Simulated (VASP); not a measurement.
Computed with rev-vdW-DF2, VASP's PBE PAW potentials (set 64) (plane waves; VASP).

VASP ran on this input.

File KPOINTS:
```
Automatic mesh
0
Gamma
  10 10 5
```

INCAR:
```
SYSTEM = TiSe2
PREC = Accurate
ENCUT = 520
EDIFF = 1E-7
NELM = 100
ALGO = Normal
LREAL = .FALSE.
LASPH = .TRUE.
ISMEAR = 1
SIGMA = 0.1
GGA = MK
PARAM1 = 0.1234568
PARAM2 = 0.7114
ZAB_VDW = -1.8867
LUSE_VDW = .TRUE.
AGGAC = 0.0
LMAXMIX = 4
LWAVE = .FALSE.
LCHARG = .FALSE.
ISIF = 4
IBRION = 2
NSW = 30
EDIFFG = -0.01
```

File POSCAR:
```
TiSe2
1
    1.7610698367    -3.0502625022     0.0000000000
    1.7610698367     3.0502625022     0.0000000000
    0.0000000000     0.0000000000     5.9908883662
Ti Se
1 2
Direct
  0.0000000000   0.0000000000   0.0000000000
  0.3333330000   0.6666670000   0.2580639667
  0.6666670000   0.3333330000   0.7419360333
```

POTCAR, in this order: Ti_sv Se (PBE.64 set). Program: vasp_std.

Question: What will the output report for the number of irreducible k-points (NKPTS), largest plane-wave count, number of space-group operations, FFT grid (NGX, NGY, NGZ)?

Answer: 
| Item | Value |
|---|---|
| number of irreducible k-points (NKPTS) | 58 |
| largest plane-wave count | 1763 |
| number of space-group operations | 12 |
| FFT grid (NGX, NGY, NGZ) | 28 × 28 × 48 |

The compound is TiSe2 in the 1T layered structure. It was relaxed first.
